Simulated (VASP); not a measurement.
# P in VASP: notebook, part 2 of 2

VASP 6.6.1. Earlier steps stand in the parts before.

## Step 3: Single point, PBE (biaxial xy strain +1.0%)

Contents of INCAR:

```
SYSTEM = P
  PREC = Accurate
  ENCUT = 520
  EDIFF = 1E-6
  ISMEAR = 0
  SIGMA = 0.01
  LREAL = .FALSE.
  LASPH = .TRUE.
  NELM = 60
  ALGO = Normal
  ISIF = 2
  LWAVE = .FALSE.
  LCHARG = .FALSE.
  LDIPOL = .TRUE.
  IDIPOL = 3
  DIPOL = 0.5 0.5 0.500
  GGA = PE
  NBANDS = 12
  LUSENCCL = .FALSE.
```

Contents of KPOINTS:

```
regular mesh
0
G
  6 6 1
  0 0 0
```

Contents of POSCAR:

```
P
1.0
    3.3135769554      0.0000000000      0.0000000000
   -1.6567884777      2.8696418207      0.0000000000
    0.0000000000      0.0000000000     25.7000000000
P
2
Direct
    0.3333333333      0.6666666667      0.4760319891
    0.6666666667      0.3333333333      0.5239680109
```

Potentials or basis: VASP PAW PBE potentials, release 64 (P).

Launch:

```
$ cat potpaw_PBE.64/P/POTCAR > POTCAR
$ mpirun -np 1 vasp_std > vasp.out
```

OUTCAR:

```text
SYSTEM = P
   PREC = Accurate
   ENCUT = 520
   EDIFF = 1E-6
   ISMEAR = 0
   LREAL = .FALSE.
   LASPH = .TRUE.
   NELM = 60
   ISIF = 2
   GGA = PE

 ion  position               nearest neighbor table
   1  0.333  0.667  0.476-   2 2.28   2 2.28   2 2.28
   2  0.667  0.333  0.524-   1 2.28   1 2.28   1 2.28

  LATTYP: Found a hexagonal cell.
 ALAT       =     3.3135769554
 C/A-ratio  =     7.7559689562

  Lattice vectors:

 A1 = (   3.3135769554,   0.0000000000,   0.0000000000)
 A2 = (  -1.6567884777,   2.8696418207,   0.0000000000)
 A3 = (   0.0000000000,   0.0000000000,  25.7000000000)

Analysis of symmetry for initial positions (statically):
=====================================================================
 Subroutine PRICEL returns:
 Original cell was already a primitive cell.

 Routine SETGRP: Setting up the symmetry group for a
 hexagonal supercell.

 Subroutine GETGRP returns: Found 12 space group operations
 (whereof 12 operations were pure point group operations)
 out of a pool of 24 trial point group operations.

The static configuration has the point symmetry D_3d.

Analysis of symmetry for dynamics (positions and initial velocities):
=====================================================================
 Subroutine PRICEL returns:
 Original cell was already a primitive cell.

 Routine SETGRP: Setting up the symmetry group for a
 hexagonal supercell.

 Subroutine GETGRP returns: Found 12 space group operations
 (whereof 12 operations were pure point group operations)
 out of a pool of 24 trial point group operations.

The dynamic configuration has the point symmetry D_3d.

 Subroutine INISYM returns: Found 12 space group operations
 (whereof 12 operations are pure point group operations),
 and found     1 'primitive' translations

----------------------------------------------------------------------------------------
[... 108 lines left out ...]
  energy-cutoff  :      520.00
  volume of cell :      244.38
 maximum number of plane-waves:      6618
 NGX is ok and might be reduce to    28
   NGX = 13   NGY = 13   NGZ = 95

 number of electron      10.0000000 magnetization

 number of electron       9.9999999 magnetization

 dipolmoment           0.000000      0.000000     -0.000000 electrons x Angstroem

 Free energy of the ion-electron system (eV)
  ---------------------------------------------------
  ext. energy  EPLUGINS =         0.00000000
  ---------------------------------------------------
  free energy    TOTEN  =       -10.70485652 eV

  energy without entropy =      -10.70485652  energy(sigma->0) =      -10.70485652

 E-fermi :  -4.2413     XC(G=0):  -2.0422

 val. band max:       -4.3587021894   @ k =   0.1667   0.1667   0.0000
 cond. band min:      -2.4615573343   @ k =   0.3333   0.0000   0.0000
 fundamental gap:      1.8971448551
 Fermi energy:        -4.2412842739

 k-point     1 :       0.0000    0.0000    0.0000
  band No.  band energies     occupation
      1     -18.3285      2.00000
      2     -10.6857      2.00000
      3      -4.6854      2.00000
      4      -4.6162      2.00000
      5      -4.6162      2.00000
      6      -0.8658      0.00000
      7      -0.5851      0.00000
      8      -0.5851      0.00000
      9       1.0077      0.00000
     10       1.5178      0.00000
     11       1.9466      0.00000
     12       2.1879      0.00000
[... 76 lines left out ...]
 k-point     7 :       0.3333    0.3333    0.0000
  band No.  band energies     occupation
      1     -13.9809      2.00000
      2     -13.9809      2.00000
      3      -9.6271      2.00000
      4      -6.0893      2.00000
      5      -6.0893      2.00000
      6      -2.1147      0.00000
      7       1.1646      0.00000
      8       1.1646      0.00000
      9       3.8816      0.00000
     10       5.1095      0.00000
     11       5.1095      0.00000
     12       5.5778      0.00000

------------------------ aborting loop because EDIFF is reached ----------------------------------------

 vacuum level on the upper side and lower side of the slab       (xc-potential included)        -0.008        -0.008

  FORCE on cell =-STRESS in cart. coord.  units (eV):
  Direction    XX          YY          ZZ          XY          YZ          ZX
  --------------------------------------------------------------------------------------
  -------------------------------------------------------------------------------------
  Total       -0.4581998     -0.4581998     -0.1105644      0.0000000     -0.0000000     -0.0000000
  in kB       -3.0040531     -3.0040531     -0.7248831      0.0000000     -0.0000000     -0.0000000
  external PRESSURE =      -2.2443298 kB  Pullay stress =       0.0000000 kB

 VOLUME and BASIS-vectors are now :
 -----------------------------------------------------------------------------
  energy-cutoff  :      520.00
  volume of cell :      244.38
      direct lattice vectors                 reciprocal lattice vectors
     3.313576955  0.000000000  0.000000000     0.301788675  0.174237773 -0.000000000
    -1.656788478  2.869641821  0.000000000     0.000000000  0.348475546  0.000000000
     0.000000000  0.000000000 25.700000000     0.000000000 -0.000000000  0.038910506

 POSITION                                       TOTAL-FORCE (eV/Angst)
 -----------------------------------------------------------------------------------
     -0.00000      1.91309     12.23402        -0.000000      0.000000      0.083683
      1.65679      0.95655     13.46598         0.000000     -0.000000     -0.083683
 -----------------------------------------------------------------------------------
    total drift:                                0.000000     -0.000000      0.000000

  FREE ENERGIE OF THE ION-ELECTRON SYSTEM (eV)
  ---------------------------------------------------
  free  energy   TOTEN  =       -10.7048565158 eV

  energy  without entropy=      -10.7048565158  energy(sigma->0) =      -10.70485652

 vacuum level on the upper side and lower side of the slab         1.765         1.765
```

OSZICAR:

```text
N       E                     dE             d eps       ncg     rms          rms(c)
DAV:   1     0.665982207849E+02    0.66598E+02   -0.29313E+03   168   0.548E+02
DAV:   2    -0.487836025094E+01   -0.71477E+02   -0.61528E+02   280   0.957E+01
DAV:   3    -0.107038429864E+02   -0.58255E+01   -0.58075E+01   232   0.375E+01
[... 11 lines left out ...]
DAV:  15    -0.107048368282E+02   -0.10581E-04   -0.40330E-07   224   0.245E-03    0.232E-03
DAV:  16    -0.107048493032E+02   -0.12475E-04   -0.17606E-07   204   0.139E-03    0.892E-04
DAV:  17    -0.107048530112E+02   -0.37080E-05   -0.79129E-08   224   0.607E-04    0.780E-04
DAV:  18    -0.107048562154E+02   -0.32042E-05   -0.73049E-08   192   0.671E-04    0.159E-04
DAV:  19    -0.107048565158E+02   -0.30042E-06   -0.16207E-09   160   0.128E-04
   1 F= -.10704857E+02 E0= -.10704857E+02  d E =-.125094E-62
```

Wall time 18 s (1 × NVIDIA H100 80GB with 1 thread of AMD EPYC 7R13 (Zen 3), shared host); peak memory 1.3 GiB.

Results:

```yaml
Free_energy: -10.7049 eV
Largest_force: 0.084 eV/Å
Band_gap_on_the_k_mesh: 1.90 eV (least direct gap 2.18 eV)
```

Forces in eV/Å, atoms in the order of the input:
```
P    0.000  0.000  0.084
P    0.000  0.000 -0.084
```

Levels at points of the mesh, in eV from the valence-band top:
```tsv
k point	band 1	band 2	band 3	band 4	band 5	band 6	band 7	band 8	band 9	band 10
(0.00, 0.00, 0.00)	-13.97	-6.33	-0.33	-0.26	-0.26	3.49	3.77	3.77	5.37	5.88
(0.50, 0.00, 0.00)	-10.95	-8.92	-3.12	-2.33	-1.33	1.95	3.59	5.26	6.49	9.66
```

Caveat: the cell differs from its parent crystal (biaxial xy strain +1.0%).
